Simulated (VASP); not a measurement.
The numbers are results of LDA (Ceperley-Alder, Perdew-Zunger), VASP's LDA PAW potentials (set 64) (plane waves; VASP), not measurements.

The input files of a VASP run:

**KPOINTS**
```
k-points along high-symmetry lines
10
Line-mode
Reciprocal
  0.000000   0.000000   0.000000 ! GAMMA
  0.000000   0.500000   0.000000 ! X

  0.000000   0.500000   0.000000 ! X
  0.500000   0.500000   0.000000 ! M

  0.500000   0.500000   0.000000 ! M
  0.000000   0.000000   0.000000 ! GAMMA

  0.000000   0.000000   0.000000 ! GAMMA
  0.000000   0.000000   0.500000 ! Z

  0.000000   0.000000   0.500000 ! Z
  0.000000   0.500000   0.500000 ! R

  0.000000   0.500000   0.500000 ! R
  0.500000   0.500000   0.500000 ! A

  0.500000   0.500000   0.500000 ! A
  0.000000   0.000000   0.500000 ! Z

  0.000000   0.500000   0.000000 ! X
  0.000000   0.500000   0.500000 ! R

  0.500000   0.500000   0.000000 ! M
  0.500000   0.500000   0.500000 ! A
```

**INCAR**
```
SYSTEM = FePt
PREC = Accurate
ENCUT = 400
EDIFF = 1E-7
NELM = 100
ALGO = Normal
LREAL = .FALSE.
LASPH = .TRUE.
ISMEAR = 0
SIGMA = 0.05
LMAXMIX = 6
ISPIN = 2
MAGMOM = 2.7 0.3
LORBIT = 11
LWAVE = .FALSE.
LCHARG = .FALSE.
ICHARG = 11
```

### POSCAR
```
FePt
1
    2.6561477504     0.0000000000    -0.0000000000
    0.0000000000     2.6561477504     0.0000000000
   -0.0000000000     0.0000000000     3.6854777687
Fe Pt
1 1
Direct
  0.0000000000   0.0000000000   0.0000000000
  0.5000000000   0.5000000000   0.5000000000
```

POTCAR, in this order: Fe Pt (LDA.64 set). Program: vasp_std. Read from the step before: CHGCAR.

Output

File OUTCAR:
```
 ion  position               nearest neighbor table
   1  0.000  0.000  0.000-   2 2.63   2 2.63   2 2.63   2 2.63   2 2.63   2 2.63   2 2.63   2 2.63
  LATTYP: Found a simple tetragonal cell.
 ALAT       =     2.6561477504
 C/A-ratio  =     1.3875273949
 Subroutine PRICEL returns:
 Original cell was already a primitive cell.
 Subroutine GETGRP returns: Found 16 space group operations
The static configuration has the point symmetry D_4h.
The dynamic configuration has the point symmetry D_4h.
The overall configuration has the point symmetry D_4h.
 Subroutine INISYM returns: Found 16 space group operations
   k-points           NKPTS =     90   k-points in BZ     NKDIM =     90   number of bands    NBANDS=     15
   number of dos      NEDOS =    301   number of ions     NIONS =      2
   total plane-waves  NPLWV =   7776
   dimension x,y,z NGX =    18 NGY =   18 NGZ =   24
   dimension x,y,z NGXF=    36 NGYF=   36 NGZF=   48
   ions per type =               1   1
   PREC   = accura    normal or accurate (medium, high low for compatibility)
   ISTART =      0    job   : 0-new  1-cont  2-samecut
   ICHARG =     11    charge: 1-file 2-atom 10-const
   ISPIN  =      2    spin polarized calculation?
   LNONCOLLINEAR =      F non collinear calculations
   LSORBIT =      F    spin-orbit coupling
   INIWAV =      1    electr: 0-lowe 1-rand  2-diag
...
```

OSZICAR:
```
       N       E                     dE             d eps       ncg     rms          rms(c)
DAV:   1     0.759323462432E+02    0.75932E+02   -0.75552E+03  5751   0.113E+03
DAV:   2    -0.134833685583E+02   -0.89416E+02   -0.80116E+02  5547   0.233E+02
DAV:   3    -0.159494484239E+02   -0.24661E+01   -0.24110E+01  6836   0.471E+01
DAV:   4    -0.159789431924E+02   -0.29495E-01   -0.29485E-01  6504   0.437E+00
DAV:   5    -0.159798582624E+02   -0.91507E-03   -0.91504E-03  7397   0.839E-01
DAV:   6    -0.159799014124E+02   -0.43150E-04   -0.43150E-04  7064   0.138E-01
DAV:   7    -0.159799029695E+02   -0.15570E-05   -0.15576E-05  7207   0.248E-02
DAV:   8    -0.159799030474E+02   -0.77990E-07   -0.77539E-07  5589   0.403E-03
   1 F= -.15979903E+02 E0= -.15978602E+02  d E =-.260279E-02  mag=     3.0091
```

OUTCAR:
```



 magnetization (x)

# of ion       s       p       d       tot
------------------------------------------
    1        0.001   0.008   2.678   2.687
    2       -0.012  -0.043   0.434   0.378
--------------------------------------------------
tot         -0.011  -0.035   3.112   3.066
```
(Selected blocks of OUTCAR.)

File OUTCAR:
```
 val. band max:        9.6072454950   @ k =   0.0000   0.0000   0.2778

 cond. band min:       9.6169423715   @ k =   0.2778   0.2778   0.5000



 spin component 1

 k-point     1 :       0.0000    0.0000    0.0000
  band No.  band energies     occupation
      1      -0.7272      1.00000
      2       2.5963      1.00000
      3       2.6629      1.00000
      4       5.9285      1.00000
      5       5.9285      1.00000
      6       6.5074      1.00000
      7       7.5988      1.00000
      8       7.6965      1.00000
      9       9.0525      1.00000
     10       9.2834      1.00000
     11       9.2834      1.00000
     12      11.4659      0.00000
     13      19.6553      0.00000
     14      21.6058      0.00000
     15      21.6058      0.00000

 k-point     2 :       0.0000    0.0556    0.0000
  band No.  band energies     occupation
      1      -0.6399      1.00000
      2       2.6437      1.00000
      3       2.7259      1.00000
      4       5.8819      1.00000
      5       5.9544      1.00000
      6       6.5322      1.00000
      7       7.5722      1.00000
      8       7.6956      1.00000
      9       8.9319      1.00000
     10       8.9706      1.00000
     11       9.2596      1.00000
     12      11.9026      0.00000
     13      19.5881      0.00000
     14      21.1700      0.00000
     15      21.7713      0.00000

 k-point     3 :       0.0000    0.1111    0.0000
  band No.  band energies     occupation
      1      -0.3849      1.00000
      2       2.7526      1.00000
      3       2.9418      1.00000
      4       5.7443      1.00000
      5       6.0314      1.00000
      6       6.5973      1.00000
      7       7.4950      1.00000
      8       7.7014      1.00000
      9       8.2724      1.00000
     10       8.7446      1.00000
     11       9.1888      1.00000
     12      12.8211      0.00000
     13      19.2157      0.00000
     14      20.3336      0.00000
...
```

The density is held fixed in this step, so its total energy and stress have no physical meaning. The occupations, and with them the Fermi level and the printed magnetic moments, come from the k-points on the path alone, not from a mesh over the whole zone, so the moments aren't those of the self-consistent crystal. FePt is a metal here: the "val. band max" and "cond. band min" lines only mark the levels next to the Fermi level on this path, not a gap. Unless said otherwise, spin-orbit coupling is left out, though it shifts the bands of the heavy elements here.

The compound is FePt in the L1_0 structure. It was relaxed first, which changed the volume by -5 %.
